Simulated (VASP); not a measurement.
These are PBE GGA, VASP's PBE PAW potentials (set 64) (plane waves; VASP) values and carry that method's errors.

Input for VASP

**KPOINTS**
```
Regular mesh
0
gamma
1 1 1
```

### INCAR
```
ALGO = Fast
EDIFF = 1E-5
EDIFFG = -0.03
ENCUT = 400
GGA = PE
IBRION = 2
ISIF = 2
ISMEAR = 0
ISPIN = 2
ISYM = 0
LASPH = T
LCHARG = F
LMAXMIX = 4
LORBIT = 10
LREAL = Auto
LWAVE = F
MAGMOM = 64*0.0156
NELECT = 255.0
NELM = 100
NELMIN = 4
NSW = 60
NUPDOWN = 1
PREC = Normal
SIGMA = 0.05
SYSTEM = AsSi63
```

**POSCAR**
```
AsSi63
1
   10.9370747000     0.0000000000     0.0000000000
    0.0000000000    10.9370747000     0.0000000000
   -0.0000000000    -0.0000000000    10.9370747000
Si As
63 1
Direct
  0.5000000000   0.0000000000   0.0000000000
  0.6250000000   0.1250000000   0.1250000000
  0.7500000000   0.2500000000   0.0000000000
  0.8750000000   0.3750000000   0.1250000000
  0.7500000000   0.0000000000   0.2500000000
  0.8750000000   0.1250000000   0.3750000000
  0.0000000000   0.0000000000   0.0000000000
  0.1250000000   0.1250000000   0.1250000000
  0.2500000000   0.2500000000   0.0000000000
  0.3750000000   0.3750000000   0.1250000000
  0.5000000000   0.5000000000   0.0000000000
  0.6250000000   0.6250000000   0.1250000000
  0.7500000000   0.7500000000   0.0000000000
  0.8750000000   0.8750000000   0.1250000000
  0.2500000000   0.0000000000   0.2500000000
  0.3750000000   0.1250000000   0.3750000000
  0.5000000000   0.2500000000   0.2500000000
  0.6254290000   0.3793020000   0.3786580000
  0.7500000000   0.5000000000   0.2500000000
  0.8750000000   0.6250000000   0.3750000000
  0.5000000000   0.0000000000   0.5000000000
  0.6250000000   0.1250000000   0.6250000000
  0.7500000000   0.2500000000   0.5000000000
  0.8750000000   0.3750000000   0.6250000000
  0.7500000000   0.0000000000   0.7500000000
  0.8750000000   0.1250000000   0.8750000000
  0.0000000000   0.5000000000   0.0000000000
  0.1250000000   0.6250000000   0.1250000000
  0.2500000000   0.7500000000   0.0000000000
  0.3750000000   0.8750000000   0.1250000000
  0.0000000000   0.2500000000   0.2500000000
  0.1250000000   0.3750000000   0.3750000000
  0.2500000000   0.5000000000   0.2500000000
  0.3759740000   0.6267570000   0.3753710000
  0.5000000000   0.7500000000   0.2500000000
  0.6250000000   0.8750000000   0.3750000000
  0.0000000000   0.0000000000   0.5000000000
  0.1250000000   0.1250000000   0.6250000000
  0.2500000000   0.2500000000   0.5000000000
  0.3761170000   0.3793120000   0.6265250000
  0.6228090000   0.6212300000   0.6266010000
  0.7500000000   0.7500000000   0.5000000000
  0.8750000000   0.8750000000   0.6250000000
  0.2500000000   0.0000000000   0.7500000000
  0.3750000000   0.1250000000   0.8750000000
  0.5000000000   0.2500000000   0.7500000000
  0.6250000000   0.3750000000   0.8750000000
  0.7500000000   0.5000000000   0.7500000000
  0.8750000000   0.6250000000   0.8750000000
  0.0000000000   0.7500000000   0.2500000000
  0.1250000000   0.8750000000   0.3750000000
  0.0000000000   0.5000000000   0.5000000000
  0.1250000000   0.6250000000   0.6250000000
  0.2500000000   0.7500000000   0.5000000000
  0.3750000000   0.8750000000   0.6250000000
  0.0000000000   0.2500000000   0.7500000000
  0.1250000000   0.3750000000   0.8750000000
  0.2500000000   0.5000000000   0.7500000000
  0.3750000000   0.6250000000   0.8750000000
  0.5000000000   0.7500000000   0.7500000000
  0.6250000000   0.8750000000   0.8750000000
  0.0000000000   0.7500000000   0.7500000000
  0.1250000000   0.8750000000   0.8750000000
  0.4995110000   0.4974630000   0.5035510000
```

POTCAR, in this order: Si As (PBE.64 set). Program: vasp_gam.

The resulting files:

### OSZICAR
```
       N       E                     dE             d eps       ncg     rms          rms(c)
DAV:   1     0.114086638359E+04    0.11409E+04   -0.95197E+04   640   0.113E+03
DAV:   2    -0.209161232349E+03   -0.13500E+04   -0.12801E+04   856   0.203E+02
DAV:   3    -0.352227035057E+03   -0.14307E+03   -0.13691E+03   792   0.598E+01
DAV:   4    -0.356434996276E+03   -0.42080E+01   -0.41883E+01   760   0.125E+01
DAV:   5    -0.356535071487E+03   -0.10008E+00   -0.99766E-01   752   0.208E+00    0.272E+01
RMM:   6    -0.352793783012E+03    0.37413E+01   -0.22449E+00   640   0.231E+00    0.165E+01
RMM:   7    -0.350958213131E+03    0.18356E+01   -0.70241E+00   660   0.410E+00    0.114E+00
RMM:   8    -0.350981253427E+03   -0.23040E-01   -0.58323E-01   646   0.155E+00    0.674E-01
RMM:   9    -0.351001580866E+03   -0.20327E-01   -0.14260E-01   640   0.742E-01    0.507E-01
RMM:  10    -0.351005263310E+03   -0.36824E-02   -0.25815E-02   644   0.333E-01    0.373E-01
RMM:  11    -0.351008853785E+03   -0.35905E-02   -0.15149E-02   652   0.230E-01    0.159E-01
RMM:  12    -0.351009299235E+03   -0.44545E-03   -0.58227E-03   641   0.134E-01    0.732E-02
RMM:  13    -0.351009155913E+03    0.14332E-03   -0.10277E-03   643   0.692E-02    0.971E-02
RMM:  14    -0.351009142856E+03    0.13057E-04   -0.56430E-04   643   0.422E-02    0.485E-02
RMM:  15    -0.351009159567E+03   -0.16711E-04   -0.12310E-04   640   0.245E-02    0.321E-02
RMM:  16    -0.351009164814E+03   -0.52465E-05   -0.49905E-05   524   0.135E-02
   1 F= -.35100916E+03 E0= -.35099058E+03  d E =-.351009E+03  mag=     1.0000
       N       E                     dE             d eps       ncg     rms          rms(c)
DAV:   1    -0.351219492316E+03   -0.21033E+00   -0.52837E+00   696   0.402E+00    0.964E-01
RMM:   2    -0.351255620915E+03   -0.36129E-01   -0.43667E-01   640   0.117E+00    0.429E-01
RMM:   3    -0.351261969194E+03   -0.63483E-02   -0.77828E-02   657   0.537E-01    0.297E-01
RMM:   4    -0.351262173648E+03   -0.20445E-03   -0.10215E-02   659   0.226E-01    0.136E-01
RMM:   5    -0.351262380251E+03   -0.20660E-03   -0.25860E-03   653   0.111E-01    0.368E-02
RMM:   6    -0.351262428886E+03   -0.48636E-04   -0.75003E-04   703   0.566E-02    0.303E-02
RMM:   7    -0.351262437637E+03   -0.87504E-05   -0.19365E-04   592   0.249E-02    0.138E-02
RMM:   8    -0.351262438314E+03   -0.67756E-06   -0.35692E-05   447   0.124E-02
   2 F= -.35126244E+03 E0= -.35124384E+03  d E =-.253274E+00  mag=     1.0000
       N       E                     dE             d eps       ncg     rms          rms(c)
DAV:   1    -0.351268171498E+03   -0.57339E-02   -0.22843E-01   704   0.833E-01    0.197E-01
RMM:   2    -0.351269616657E+03   -0.14452E-02   -0.17910E-02   640   0.241E-01    0.869E-02
RMM:   3    -0.351269897527E+03   -0.28087E-03   -0.32895E-03   655   0.112E-01    0.487E-02
RMM:   4    -0.351269919398E+03   -0.21871E-04   -0.51737E-04   657   0.487E-02    0.241E-02
RMM:   5    -0.351269928216E+03   -0.88176E-05   -0.96380E-05   567   0.222E-02
   3 F= -.35126993E+03 E0= -.35125132E+03  d E =-.260763E+00  mag=     1.0000
       N       E                     dE             d eps       ncg     rms          rms(c)
DAV:   1    -0.351292493930E+03   -0.22575E-01   -0.51711E-01   672   0.132E+00    0.332E-01
RMM:   2    -0.351295432894E+03   -0.29390E-02   -0.34571E-02   640   0.387E-01    0.140E-01
RMM:   3    -0.351295848910E+03   -0.41602E-03   -0.58369E-03   646   0.175E-01    0.683E-02
RMM:   4    -0.351295911183E+03   -0.62273E-04   -0.10502E-03   675   0.766E-02    0.348E-02
RMM:   5    -0.351295924356E+03   -0.13173E-04   -0.17188E-04   654   0.318E-02    0.135E-02
RMM:   6    -0.351295928367E+03   -0.40114E-05   -0.39642E-05   463   0.144E-02
   4 F= -.35129593E+03 E0= -.35127735E+03  d E =-.260002E-01  mag=     1.0000
       N       E                     dE             d eps       ncg     rms          rms(c)
DAV:   1    -0.351298191062E+03   -0.22667E-02   -0.14038E-01   704   0.689E-01    0.173E-01
RMM:   2    -0.351298989230E+03   -0.79817E-03   -0.93800E-03   640   0.202E-01    0.726E-02
RMM:   3    -0.351299104930E+03   -0.11570E-03   -0.15974E-03   646   0.915E-02    0.353E-02
RMM:   4    -0.351299122766E+03   -0.17836E-04   -0.28947E-04   673   0.401E-02    0.176E-02
RMM:   5    -0.351299126394E+03   -0.36284E-05   -0.46296E-05   481   0.166E-02
   5 F= -.35129913E+03 E0= -.35128057E+03  d E =-.291982E-01  mag=     1.0000
       N       E                     dE             d eps       ncg     rms          rms(c)
DAV:   1    -0.351304023644E+03   -0.49009E-02   -0.12756E-01   680   0.685E-01    0.187E-01
RMM:   2    -0.351304698255E+03   -0.67461E-03   -0.75949E-03   640   0.194E-01    0.742E-02
RMM:   3    -0.351304801593E+03   -0.10334E-03   -0.13079E-03   646   0.885E-02    0.354E-02
RMM:   4    -0.351304815144E+03   -0.13551E-04   -0.22712E-04   664   0.393E-02    0.169E-02
RMM:   5    -0.351304819105E+03   -0.39617E-05   -0.48645E-05   528   0.179E-02
   6 F= -.35130482E+03 E0= -.35128637E+03  d E =-.569271E-02  mag=     1.0000
       N       E                     dE             d eps       ncg     rms          rms(c)
DAV:   1    -0.351305392422E+03   -0.57728E-03   -0.28286E-02   720   0.322E-01    0.880E-02
RMM:   2    -0.351305545369E+03   -0.15295E-03   -0.17022E-03   640   0.923E-02    0.348E-02
RMM:   3    -0.351305570303E+03   -0.24933E-04   -0.30024E-04   648   0.424E-02    0.173E-02
RMM:   4    -0.351305573357E+03   -0.30544E-05   -0.50057E-05   552   0.188E-02
   7 F= -.35130557E+03 E0= -.35128717E+03  d E =-.644696E-02  mag=     1.0000
       N       E                     dE             d eps       ncg     rms          rms(c)
DAV:   1    -0.351306413881E+03   -0.84358E-03   -0.26799E-02   672   0.311E-01    0.862E-02
RMM:   2    -0.351306563268E+03   -0.14939E-03   -0.16886E-03   640   0.872E-02    0.336E-02
RMM:   3    -0.351306580672E+03   -0.17404E-04   -0.30643E-04   648   0.401E-02    0.153E-02
RMM:   4    -0.351306583438E+03   -0.27651E-05   -0.49893E-05   541   0.179E-02
   8 F= -.35130658E+03 E0= -.35128837E+03  d E =-.101008E-02  mag=     1.0000
```

### OUTCAR
```
------------------------ aborting loop because EDIFF is reached ----------------------------------------
  FORCE on cell =-STRESS in cart. coord.  units (eV):
  Direction    XX          YY          ZZ          XY          YZ          ZX
  --------------------------------------------------------------------------------------
  Total      -11.7643551    -11.7071558    -11.7422095     -0.7866202     -0.3476440     -0.8623549
  in kB      -14.4070537    -14.3370053    -14.3799333     -0.9633235     -0.4257374     -1.0560709
  external PRESSURE =     -14.3746641 kB  Pullay stress =       0.0000000 kB
  volume of cell :     1308.29
      direct lattice vectors                 reciprocal lattice vectors
    10.937074700  0.000000000  0.000000000     0.091432127  0.000000000  0.000000000
     0.000000000 10.937074700  0.000000000     0.000000000  0.091432127  0.000000000
     0.000000000  0.000000000 10.937074700     0.000000000  0.000000000  0.091432127
 POSITION                                       TOTAL-FORCE (eV/Angst)
 -----------------------------------------------------------------------------------
      5.46853      0.00005      0.00111        -0.003133      0.000379      0.004702
      6.84013      1.36834      1.37048         0.012553      0.000466      0.004351
      8.20455      2.73024      0.00199         0.001610      0.001031     -0.007600
      9.57036      4.09859      1.36976        -0.001916     -0.005598      0.004500
      8.20416     10.93639      2.73302         0.005264     -0.003873     -0.002922
      9.57163      1.36850      4.09826        -0.000003     -0.000498     -0.000327
     10.93671     10.93511     10.93519        -0.001658     -0.002851     -0.000105
      1.36736      1.36798      1.36777        -0.002143     -0.001346     -0.001656
      2.73349      2.73235      0.00043        -0.006623     -0.005293     -0.000137
      4.10239      4.10231      1.36413        -0.006471     -0.005128     -0.003013
      5.46782      5.46588      0.00050         0.000004      0.000196     -0.006435
      6.83687      6.83764      1.36038         0.008608      0.008067      0.000045
      8.20408      8.20360     10.93549         0.002406      0.002341      0.002717
      9.57058      9.57140      1.36811         0.005363      0.005037     -0.000064
      2.73381      0.00142      2.73334        -0.010898     -0.002965     -0.006233
      4.10288      1.36483      4.10292        -0.006128     -0.003963      0.000883
      5.45581      2.72811      2.72817        -0.004222     -0.008363     -0.007467
      6.87622      4.06765      4.06827        -0.005327     -0.008221     -0.002997
      8.21183      5.48543      2.72617        -0.005941     -0.004887     -0.002161
      9.57778      6.83924      4.10392         0.009114      0.003010     -0.006053
      5.46815     10.93624      5.46648        -0.003403     -0.002823     -0.000241
      6.83600      1.36140      6.83719         0.006403     -0.001215      0.004167
      8.21255      2.72469      5.48443        -0.005645      0.000286     -0.002284
      9.57968      4.10127      6.83841         0.005775      0.001030      0.006730
      8.20348     10.93617      8.20297        -0.000591      0.003932      0.008829
      9.57063      1.36795      9.57109         0.006145     -0.000899      0.007202
     10.93497      5.46723      0.00243        -0.001912      0.001376      0.001437
      1.36626      6.84053      1.36879        -0.000344      0.014508      0.003750
      2.73137      8.20480      0.00190        -0.001819     -0.001892     -0.003145
      4.09755      9.57379      1.36906        -0.004496      0.004036      0.002474
      0.00051      2.73256      2.73240        -0.002355     -0.006313     -0.003146
      1.36282      4.10279      4.10204        -0.003413     -0.007015     -0.000715
      2.72611      5.45371      2.72508        -0.005189      0.000267      0.000192
      4.06156      6.87984      4.06301         0.002891     -0.004220      0.003747
      5.48548      8.21271      2.72390        -0.011231     -0.008575      0.004845
      6.83813      9.57751      4.10408         0.003072      0.009305     -0.005606
     10.93449     10.93555      5.46821        -0.000997     -0.000503     -0.003737
      1.36604      1.36619      6.84040         0.003258      0.003600      0.006457
      2.72471      2.72481      5.45455        -0.007482     -0.005914     -0.001243
      4.05511      4.06152      6.88619         0.014100      0.005920     -0.015242
      6.87668      6.87569      6.88469         0.003353      0.006710     -0.010640
      8.20980      8.20856      5.45610         0.004300      0.008420     -0.006028
      9.56963      9.57200      6.84100         0.002303      0.001229      0.008095
      2.73270     10.93702      8.20351        -0.004962     -0.004343      0.004552
      4.09766      1.36687      9.57372        -0.005109      0.005933      0.005424
      5.48371      2.72316      8.21369        -0.004831     -0.001865      0.000430
      6.83763      4.10031      9.58094         0.004561     -0.002248      0.002997
      8.21471      5.44941      8.21534        -0.002858      0.011356     -0.003232
      9.57299      6.84129      9.57360         0.002786      0.006073      0.004313
      0.00040      8.20423      2.73273        -0.002988      0.002501     -0.003271
      1.36683      9.57457      4.09817        -0.001996      0.005538     -0.002022
      0.00005      5.46662      5.46619        -0.000289     -0.000846      0.005181
      1.35849      6.83884      6.83682         0.002809      0.000819      0.009061
      2.72347      8.21346      5.48374         0.002372     -0.006235     -0.003069
      4.10159      9.57917      6.83791        -0.001671      0.004974      0.005415
      0.00168      2.73099      8.20415        -0.008142     -0.000804      0.004592
      1.36461      4.09816      9.57613         0.003152     -0.002439      0.004134
      2.71950      5.48701      8.21735         0.003298     -0.012906     -0.005739
      4.10097      6.83941      9.58203        -0.000982      0.000735      0.000065
      5.45227      8.21304      8.21459         0.002060     -0.000784     -0.001711
      6.84063      9.57428      9.57370         0.005529      0.004188      0.004635
     10.93539      8.20432      8.20298         0.002478     -0.001893      0.007548
      1.36764      9.57130      9.57069        -0.000842      0.004232      0.006023
      5.46304      5.46900      5.47750         0.012444     -0.000776     -0.021250
 -----------------------------------------------------------------------------------
    total drift:                               -0.015701     -0.029526     -0.015165
  FREE ENERGIE OF THE ION-ELECTRON SYSTEM (eV)
  ---------------------------------------------------
  free  energy   TOTEN  =      -351.3065834376 eV

  energy  without entropy=     -351.2701567023  energy(sigma->0) =     -351.28837007

 total charge

# of ion       s       p       d       tot
------------------------------------------
    1        0.736   0.938   0.000   1.674
    2        0.737   0.938   0.000   1.675
    3        0.737   0.939   0.000   1.677
    4        0.737   0.938   0.000   1.675
    5        0.737   0.939   0.000   1.676
    6        0.737   0.938   0.000   1.675
    7        0.737   0.938   0.000   1.676
    8        0.737   0.939   0.000   1.676
    9        0.737   0.939   0.000   1.676
   10        0.737   0.941   0.000   1.678
   11        0.737   0.941   0.000   1.678
   12        0.737   0.941   0.000   1.678
   13        0.737   0.939   0.000   1.677
   14        0.737   0.939   0.000   1.676
   15        0.737   0.939   0.000   1.676
   16        0.737   0.941   0.000   1.678
   17        0.738   0.941   0.000   1.678
   18        0.747   0.901   0.000   1.648
   19        0.738   0.940   0.000   1.678
   20        0.737   0.941   0.000   1.678
...
```
(Selected blocks of OUTCAR.)

CONTCAR:
```
AsSi63
   1.00000000000000
    10.9370747000000001    0.0000000000000000    0.0000000000000000
     0.0000000000000000   10.9370747000000001    0.0000000000000000
     0.0000000000000000    0.0000000000000000   10.9370747000000001
  Si              As
    63     1
Direct
     0.4999990337571205    0.0000043937752605    0.0001014993353859
     0.6254076447901457    0.1251102563956028    0.1253061414587474
     0.7501595361090890    0.2496312961819052    0.0001823730382503
     0.8750379418819213    0.3747428329748140    0.1252397810399821
     0.7501239833761768    0.9999373651384993    0.2498858078102068
     0.8751540921841726    0.1251246609245976    0.3747129993532680
     0.9999664119998340    0.9998204843567177    0.9998278169180161
     0.1250205093659671    0.1250775240827465    0.1250581733347511
     0.2499284316310084    0.2498247165532236    0.0000396373656190
     0.3750903607964127    0.3750831100961389    0.1247257075138997
     0.4999339837912891    0.4997568477933174    0.0000456849528222
     0.6251098563245415    0.6251798464996824    0.1243828160827836
     0.7501165461691214    0.7500722447526842    0.9998549795649898
     0.8750582571478687    0.8751332812632734    0.1250895942199701
     0.2499578826735063    0.0001301282879062    0.2499152950970237
     0.3751353831534047    0.1247895570099418    0.3751387602834746
     0.4988365376010684    0.2494371651248255    0.2494424416690753
     0.6287077532900464    0.3719141458823617    0.3719708088612761
     0.7508255147160003    0.5015445616425702    0.2492594077255706
     0.8757171533741080    0.6253258603626805    0.3752297612660165
     0.4999645058256683    0.9999236665272647    0.4998116297117715
     0.6250303934056189    0.1244758180699203    0.6251383825637986
     0.7508909060219279    0.2491237526888104    0.5014531774844412
     0.8758908041286183    0.3749878657809623    0.6252505061186427
     0.7500613439327012    0.9999172748025243    0.7500152495146052
     0.8750626966269671    0.1250747159607642    0.8751053423414999
     0.9998075733071971    0.4998801143118236    0.0002220040590469
     0.1249198745001136    0.6254446297469870    0.1251513459156264
     0.2497352416829633    0.7501819192973490    0.0001737579185097
     0.3746480188182487    0.8753520506262229    0.1251763099021034
     0.0000464329093986    0.2498437561520526    0.2498295333454588
     0.1246050799291217    0.3751269734216139    0.3750584107067130
     0.2492538599794014    0.4986439438218022    0.2491601846266374
     0.3713568865130791    0.6290380821856519    0.3714893421214210
     0.5015490891660607    0.7509054768637579    0.2490521777695370
     0.6252250852424939    0.8756919304997650    0.3752446141753661
     0.9997640815086085    0.9998602226976696    0.4999701100532439
     0.1249000018143995    0.1249140753473092    0.6254324904207823
     0.2491262451848567    0.2491348436716033    0.4987209854134533
     0.3707674456349593    0.3713534987541212    0.6296193620226942
     0.6287490953967769    0.6286586994627316    0.6294816314409120
     0.7506391711378358    0.7505257124502841    0.4988630720890674
     0.8749712071682625    0.8751882746516628    0.6254875430791264
     0.2498566764678332    0.9999948684081623    0.7500646991273596
     0.3746573320006713    0.1249761056504001    0.8753457478570252
     0.5013872361102792    0.2489841282274529    0.7509947712419356
     0.6251786072672189    0.3748997608674579    0.8760059617670924
     0.7510882907641681    0.4982508103036860    0.7511458231568232
     0.8752784925985511    0.6255136887636302    0.8753344484503800
     0.0000366211728247    0.7501299642956913    0.2498592882534049
     0.1249717340569227    0.8754228441491775    0.3747043905777235
     0.0000049970571097    0.4998244791361832    0.4997849197780084
     0.1242095479145455    0.6252895432748793    0.6251052082942067
     0.2490128300262915    0.7509739599005338    0.5013899493269816
     0.3750170019565230    0.8758438774661215    0.6252042549755137
     0.0001535084223528    0.2496997810502664    0.7501228159022922
     0.1247690234056738    0.3747035494150784    0.8755662228961332
     0.2486501138132440    0.5016887009454398    0.7513293609305359
     0.3749603603313736    0.6253417841250070    0.8761055353376980
     0.4985125793185955    0.7509361657824540    0.7510777422231566
     0.6254534826366334    0.8753967360103215    0.8753435061740351
     0.9998458078354576    0.7501387861094683    0.7500163248093128
     0.1250463955248035    0.8751247558987499    0.8750686392435114
     0.4994975073508367    0.5000421333284347    0.5008197399912891
```

The cell is charged, with a uniform compensating background. The supercell is sampled at Γ alone, which is coarse: total energies, pressure and levels can be off, energies of defects by several tenths of an eV.

The cell is a supercell with a defect, built from Si (diamond): As_Si, charge +2. Arsenic is a single donor in silicon, so the second missing electron is a hole in the valence band, spread over the whole cell (site moments of about 0.007 μB on nearly every atom), and not a localised +2 state of the defect.
